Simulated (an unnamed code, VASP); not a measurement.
# Cross-check of OsAu (Au-Os stack, (100) layers) between VASP and the unnamed code

One calculation is typed for both programs; each brings its own data sets. How far apart do they land? The cell is taken from a series of runs on this material, whose earlier steps may have relaxed, scaled, displaced or heated it; both programs get it as it stands.

Main program and level: unnamed code; plane waves, with VASP 6.6.1 beside it; PBE.

**1. The starting structure**

The cell holds 2 atoms: 1 Au and 1 Os. Its edges and angles: a = 2.597 Å, b = 2.597 Å, c = 27.632 Å, α = 90.0°, β = 90.0°, γ = 90.0°. It derives from OsAu. Vacuum lies along c.

**2. The unnamed code: zone-centre phonons, PBE**

The unnamed code runs on its PAW soft_1 files.

Second derivatives magnify differences that forces hide, and they need a tight electronic threshold.

File input.yaml:

```yaml
crystal:
  lattice:
    - [2.5966820595, 0.0, 0.0]
    - [0.0, 2.5966820595, 0.0]
    - [0.0, 0.0, 27.6317587693]
  atoms:
    - { symbol: Au, position: [0.0, 0.0, 0.1924652506] }
    - { symbol: Os, position: [0.5, 0.5, 0.2749635551] }
  periodic: [true, true, false]
kpoints:
  mp_grid: { grid: [6, 6, 1] }
hamiltonian:
  xc: pbe
  pseudopotentials: { kind: paw, paw: { folder: soft_1 } }
scf:
  occupations: { method: methfessel_paxton, width: 0.2 }
output:
  eigenvalues: true
phonons:
  method: dfpt
  qmesh: [2, 2, 1]
  temperatures: { t_max: 1000, t_step: 50 }
  qpath:
    path: [[0.0, 0.0, 0.0], [0.0, 0.5, 0.0], [0.5, 0.5, 0.0], [0.0, 0.0, 0.0]]
    npoints: 10
```

Run with:

```console
$ dft run input.yaml --threads 8 --pin off --max-ram 20480MiB --backend cpu --events-out ev --progress --plain --runs-dir out
```

Numbers of over 12 decimals in the logs are rounded to 6 here.

The program printed:

```text
Engine: dft, aarch64-unknown-linux-gnu
Pseudopotentials: kind: paw
Pseudopotential: Au, paw, valence charge 19, recommended cutoff 420 eV (normal), soft_1/Au.paw
Pseudopotential: Os, paw, valence charge 16, recommended cutoff 420 eV (normal), soft_1/Os.paw
Functional definition: PBE
  parameter kappa = 0.804
  parameter beta = 0.066725
  exchange = pbe_x(kappa = kappa, mu = beta*pi^2/3)
  correlation = pbe_c(beta = beta)
Crystal: 2 atoms, lattice volume = 186.314 Å³
Basis set: ecut = 420 eV, 3665 PW (Γ), exchange–correlation on 36×36×384 points (8 copies of the dense FFT grid, shifted against one another)
Bands: 22, of which v1, the nominal top of the filled ones, is band 18 counted from 1 (17 counted from 0)
Symmetry: 8 space group operations
k-points: 10 of 36
Non-local potential: Au, projectors of the file, l = 0: 3, l = 1: 2, l = 2: 2, l = 3: 1
Non-local potential: Os, projectors of the file, l = 0: 3, l = 1: 2, l = 2: 2, l = 3: 1
PAW form: soft (Blöchl's): semilocal exchange-correlation on the pseudo side does not see the compensation charge
PAW one-centre angular grid: Au, 590 points (default); XC on 64 Gauss nodes
PAW one-centre angular grid: Os, 590 points (default); XC on 64 Gauss nodes
Initial density: superposition of atomic densities (neutral atoms: chi_scale 0, normalization atom)
Initial wavefunctions: pseudopotential atomic-orbital guess
Functional: x = pbe(κ = 0.804, μ = 0.219515), c = pbe(β = 0.066725)
SCF iter   1: F=—  HF=-24535.354027 eV  |F-HF|=—  |Δ(HF+E_count)|=         —  Δρ=5.76e-2  dr2=3.56e1  ethr=3.10e-3  ⟨swp⟩=12.1  Hψ=1777  notcnv=0
preconditioner: auto → LDOS  [metal: Δε(μ)=0.105 eV  Ē_g=6.887 eV  σ=0.200 eV  W_gap=0.42  n_scr=18 (ndim 8)  ℏωp=11.9 eV  f_vac=0.762  D(μ)=4.40/eV (n_scr^D=18)  β→1.0]
SCF iter   2: F=—  HF=-24534.405152 eV  |F-HF|=—  |Δ(HF+E_count)|=   9.49e-1  S|Δr|=    0.00e0  Δρ=2.61e-2  dr2=6.30e0  ethr=3.10e-3  ⟨swp⟩=3.2  Hψ=632  notcnv=0  defer=2
SCF iter   3: F=—  HF=-24534.195363 eV  |F-HF|=—  |Δ(HF+E_count)|=   2.10e-1  S|Δr|=    0.00e0  Δρ=2.12e-2  dr2=2.25e0  ethr=3.10e-3  ⟨swp⟩=3.5  Hψ=598  notcnv=0  defer=2
SCF iter   4: F=—  HF=-24534.026412 eV  |F-HF|=—  |Δ(HF+E_count)|=   1.69e-1  S|Δr|=    0.00e0  Δρ=1.15e-2  dr2=4.13e-1  ethr=3.10e-3  ⟨swp⟩=2.6  Hψ=470  notcnv=0  defer=1
SCF iter   5: F=—  HF=-24533.966200 eV  |F-HF|=—  |Δ(HF+E_count)|=   6.02e-2  S|Δr|=    0.00e0  Δρ=4.13e-3  dr2=1.49e-1  ethr=1.18e-3  ⟨swp⟩=2.9  Hψ=401  notcnv=0  defer=1
SCF iter   6: F=—  HF=-24533.970004 eV  |F-HF|=—  |Δ(HF+E_count)|=   3.80e-3  S|Δr|=    0.00e0  Δρ=3.15e-3  dr2=1.30e-1  ethr=4.27e-4  ⟨swp⟩=2.6  Hψ=396  notcnv=0  defer=1
SCF iter   7: F=—  HF=-24533.967050 eV  |F-HF|=—  |Δ(HF+E_count)|=   2.95e-3  S|Δr|=    0.00e0  Δρ=1.95e-3  dr2=5.84e-2  ethr=3.71e-4  ⟨swp⟩=1.9  Hψ=310  notcnv=0  defer=2
SCF iter   8: F=—  HF=-24533.964586 eV  |F-HF|=—  |Δ(HF+E_count)|=   2.46e-3  S|Δr|=    0.00e0  Δρ=7.05e-4  dr2=7.34e-3  ethr=1.67e-4  ⟨swp⟩=1.4  Hψ=266  notcnv=0  defer=1
SCF iter   9: F=—  HF=-24533.964471 eV  |F-HF|=—  |Δ(HF+E_count)|=   1.15e-4  S|Δr|=    0.00e0  Δρ=1.86e-4  dr2=1.53e-4  ethr=2.10e-5  ⟨swp⟩=1.9  Hψ=297  notcnv=0  defer=1
SCF iter  10: F=—  HF=-24533.964518 eV  |F-HF|=—  |Δ(HF+E_count)|=   4.63e-5  S|Δr|=    0.00e0  Δρ=1.29e-4  dr2=4.88e-5  ethr=4.38e-7  ⟨swp⟩=3.4  Hψ=427  notcnv=0  defer=1
SCF iter  11: F=—  HF=-24533.964509 eV  |F-HF|=—  |Δ(HF+E_count)|=   8.58e-6  S|Δr|=    0.00e0  Δρ=9.30e-5  dr2=3.73e-5  ethr=1.39e-7  ⟨swp⟩=3.1  Hψ=453  notcnv=0  defer=1
SCF iter  12: F=—  HF=-24533.964497 eV  |F-HF|=—  |Δ(HF+E_count)|=   1.19e-5  S|Δr|=    0.00e0  Δρ=6.01e-5  dr2=1.22e-5  ethr=1.07e-7  ⟨swp⟩=1.7  Hψ=268  notcnv=0  defer=1
SCF iter  13: F=—  HF=-24533.964482 eV  |F-HF|=—  |Δ(HF+E_count)|=   1.48e-5  S|Δr|=    0.00e0  Δρ=2.49e-5  dr2=1.46e-6  ethr=3.48e-8  ⟨swp⟩=2.9  Hψ=399  notcnv=0  defer=1
SCF iter  14: F=—  HF=-24533.964502 eV  |F-HF|=—  |Δ(HF+E_count)|=   1.93e-5  S|Δr|=    0.00e0  Δρ=3.43e-6  dr2=2.35e-8  ethr=4.19e-9  ⟨swp⟩=3.0  Hψ=446  notcnv=0  defer=1
SCF iter  15: F=—  HF=-24533.964502 eV  |F-HF|=—  |Δ(HF+E_count)|=   6.46e-8  S|Δr|=    0.00e0  Δρ=2.25e-6  dr2=1.41e-8  ethr=6.71e-11  ⟨swp⟩=4.0  Hψ=524  notcnv=0  defer=1
SCF iter  16: F=—  HF=-24533.964502 eV  |F-HF|=—  |Δ(HF+E_count)|=   6.21e-9  S|Δr|=    0.00e0  Δρ=9.67e-7  dr2=2.76e-9  ethr=4.04e-11  ⟨swp⟩=2.2  Hψ=300  notcnv=0  defer=1
SCF iter  17: F=—  HF=-24533.964502 eV  |F-HF|=—  |Δ(HF+E_count)|=   2.56e-9  S|Δr|=    0.00e0  Δρ=4.43e-7  dr2=3.51e-10  ethr=7.88e-12  ⟨swp⟩=3.0  Hψ=452  notcnv=0  defer=1
SCF iter  18: F=—  HF=-24533.964502 eV  |F-HF|=—  |Δ(HF+E_count)|=  9.28e-10  S|Δr|=    0.00e0  Δρ=1.97e-7  dr2=8.72e-11  ethr=1.00e-12  ⟨swp⟩=2.8  Hψ=404  notcnv=0  defer=1
SCF iter  19: F=-24533.964502 eV  HF=-24533.964502 eV  |F-HF|=2.91e-11  |Δ(HF+E_count)|=  3.86e-10  S|Δr|=    0.00e0  Δρ=1.98e-8  dr2=7.24e-13  ethr=1.00e-12  ⟨swp⟩=16.2  Hψ=2045  notcnv=0
SCF 1 converged in 19 iterations: F = -24533.964502 eV  dr2 = 7.24e-13
  greatest PAW one-centre occupation: 1.000 electrons in one spin orbital (limit 2), on the Au atom at site 0 (counted from 0), in its partial waves of l = 0
phonons: the bands overlap, so this run is a metal and interpolates without the dipole-dipole term. If the crystal is really an insulator or semiconductor, its LO-TO splitting is missing
NSCF: frozen V_eff on 10 k-points
WARN: eigensolver did not converge (k=0): 1 band(s) unlocked after 2 eigensolves, warm-restarted (20 sweeps on the last) at ethr=1.65e-12 eV (storage-precision floor; scheduled 1.00e-12 eV) (lowest unlocked band 21, counted from 0; max residual 6.14e-5 eV among the unlocked bands, 6.14e-5 eV over every band; other slots of this pass that fall short are told together in one closing line; warning suppressed until the next SCF loop or pass starts)
WARN: eigensolver did not converge in 5 slots of this pass, the one above among them; of largest residual over every band (k=2): 1 band(s) unlocked (lowest unlocked band 21, counted from 0; max residual 1.30e-4 eV among the unlocked bands, 1.30e-4 eV over every band); of lowest unlocked band (k=0): band 21
NSCF: frozen V_eff on 16 k-points
DFPT response loops at q = (0, 0, 0) (fractional): preconditioner auto → none (partly filled bands, converged f_vac=0.764); β = 0.50; Broyden in place of MSR1
NSCF: frozen V_eff on 32 k-points
DFPT response loops at q = (0, -0.5, 0) (fractional): mixed as the last ones told, above
NSCF: frozen V_eff on 32 k-points
DFPT response loops at q = (-0.5, -0.5, 0) (fractional): mixed as the last ones told, above
SCF converged after 19 iterations
Stability not checked: this state was not tested for a lower state beside it, because cold or Methfessel-Paxton smearing, or corrected tetrahedra, fill the levels in a way that the test cannot read (fill_not_monotonic; see scf.lower_state_search)
Free energy (F): -24533.964502 eV
Harris-Foulkes:  -24533.964502 eV  (|F-HF|=2.91e-11)
Internal energy: -24533.946721 eV  (E = F + TS)
E sigma→0 (E₀):  -24533.960057 eV
Entropy (-TS):   -0.017781 eV (-8.890 meV/atom)
Fermi energy:    -5.466703 eV
--- Per-component energies (eV) ---
  E_band       = -1258.149691
  E_kinetic    = 1067.508888
  E_local      = -93428.258401  (includes V_loc(G=0)·N_el)
  E_nonlocal   = 296.219127
  E_hartree    = 45978.181068
  E_xc         = -446.274610
  E_vxc        = -503.732486  (∫ρ·V_xc dr)
  E_paw        = -18779.001614  (= ΣΔE_a)
  E_vpaw       = -646.251159  (= ΣTr[D̂ρ^β])
  E_aug_tail   = 0.002125  (compensation charges beyond the density's cutoff)
  E_ewald      = 40777.676697
  E_smearing   = -0.017781  (= −TS)
  E_closure    = 0.000000  (closes the sum)
  Σ components = -24533.964502   (vs F -24533.964502, Δ=0.00e0)
--- Band table (eV; the first three rows and the last of 10) ---
  k-point 0: bands = [... 14 lower, -8.2167, -7.1500, -7.0304, -4.9347, -4.5683, -4.5683, -3.2656, -0.4364]
  k-point 1: bands = [... 14 lower, -8.1359, -7.5782, -6.7765, -6.0422, -4.4661, -4.1190, -2.7105, 0.1456]
  k-point 2: bands = [... 14 lower, -7.9666, -7.7151, -6.3518, -5.4738, -4.9564, -4.2911, -0.4429, 1.5356]
  k-point 9: bands = [... 14 lower, -7.4985, -5.5267, -5.1509, -1.0802, -0.3360, -0.3360, 3.3133, 3.5413]
--- Phonons (Γ-DFPT): 4 representative perturbations + reference (Σ response iterations 23) ---
  ASR residual: 5.194e-5 → 0.000e0 eV/Å²; symmetrization residual: 3.542e-5 eV/Å²
  ASR residual per site (eV/Å²): 4.43e-5 5.19e-5
  Γ frequencies (cm⁻¹): 0.00 0.00 0.00 57.33 57.33 107.52
--- Phonons (arbitrary-q DFPT): 3 irreducible q on the 2×2×1 mesh ---
  q = [0.0000, 0.0000, 0.0000] (star 1, of the zone-centre solve; hermiticity 1.72e-5, symmetrization 1.71e-11): -0.00 -0.00 0.00 57.33 57.33 107.52
  q = [0.0000, -0.5000, 0.0000] (star 2, 6 solved perturbations on 16 of 36 k-point pairs; hermiticity 5.01e-6, symmetrization 2.38e-10): -226.71 -150.43 -122.04 -25.74 64.67 222.26
  q = [-0.5000, -0.5000, 0.0000] (star 1, 4 solved perturbations in 52 linear systems a pass and spin channel, the states on 16 of 36 k-point pairs; hermiticity 6.26e-7, symmetrization 2.62e-10): -269.54 -192.59 -192.59 29.10 211.52 211.52
  sum rule: each row above includes the acoustic sum rule's correction from the zone centre's row sums; it moved no ω² by more than (0.27 cm⁻¹)²
  mesh force constants: q→R imaginary residual 2.54e-18; ASR residual 5.194e-5 → 0.000e0 eV/Å²; symmetrization residual 7.105e-15 eV/Å²
  interpolated dispersion: 31 rows × 6 modes
  density of states and harmonic sums: on the 24×24×1 q-mesh, interpolated from the force constants of a 2×2×1 supercell (no non-analytic term)
  largest difference from the sums on the solved wave vectors: F 8.96e-2 eV, S 1.31e-4 and C_V 4.19e-5 eV/K
  zero-point energy: 0.021340 eV/cell   skipped modes (ω ≤ 0): 276, of them read as no rigid motion or as one in doubt: 273 (3.012e0 modes/cell left out, lowest -269.54 cm⁻¹)   left out of the sums: 5.03e-1 of the cell's modes: C_V's classical limit lies that fraction below 3 k_B per atom; for a crystal, a wire or a layer, F and S can be off by more, and a phonons.interpolated_qmesh denser along its periods is the remedy for the sampling
```

The job ended after 19 s (8 threads of Arm Neoverse V2, shared host; peak memory 0.81 GiB).

In the SCF lines HF is the Harris–Foulkes energy and dr2 the Hartree energy of the density residual, in eV; the loop may stop once dr2 is under the threshold and the program's other checks hold. Hψ counts applications of the Hamiltonian.

(Part 1 of 2 ends here.)

[Lines on the potential files, build, host, timing and source positions are cut from VASP's logs without a mark.]

[Logs are printed without paths, hosts, clocks, repeated set-up lines and the standing remarks that a program may print on its own settings, such as how far it seeks lower states.]

[Hosts, paths, dates, database ids (printed as entryN), source tags and the programs' standing remarks are cut or masked in the printed files.]

[VASP runs that did not converge can be left out without a line of their own.]
